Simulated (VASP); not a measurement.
The cell holds one MgI2 (1T layered) monolayer, with vacuum along c. Ionisation potential and electron affinity count from the cell's own band edges, surface states included. HSE06 is taken at the same geometry.

```yaml
crystal:
  lattice:
    - [4.20001, 0.00000, 0.00000]
    - [-2.10000, 3.63731, 0.00000]
    - [0.00000, 0.00000, 21.40899]
  atoms:
    - { symbol: I, position: [0.66667, 0.33333, 0.42177] }
    - { symbol: I, position: [0.33333, 0.66667, 0.57823] }
    - { symbol: Mg, position: [0.00000, 0.00000, 0.50000] }
```

Calculation: PBE GGA, VASP's PBE PAW potentials (set 64) (plane waves; VASP). Run with 400 eV cut-off, 12×12×1 Γ-centred mesh, Gaussian smearing of 0.050 eV, potentials I Mg.

Unless said otherwise, spin-orbit coupling is left out, though it shifts the bands of the heavy elements here.

Question: Predict its energy to cut it from the bulk, per area, ionisation potential, electron affinity, ionisation potential (HSE06), electron affinity (HSE06), band gap (on the k-mesh), HSE06 gap on the mesh.

Answer: 
- energy to cut it from the bulk, per area = 0.3 meV/Å² (rough, and far too low: plain PBE lacks the dispersion forces that hold the layers together)
- ionisation potential = 6.46 eV
- electron affinity = 2.82 eV
- ionisation potential (HSE06) = 7.16 eV
- electron affinity (HSE06) = 2.54 eV
- band gap (on the k-mesh) = 3.64 eV
- HSE06 gap on the mesh = 4.62 eV

The cell is a sheet with vacuum, built from MgI2 (1T layered).
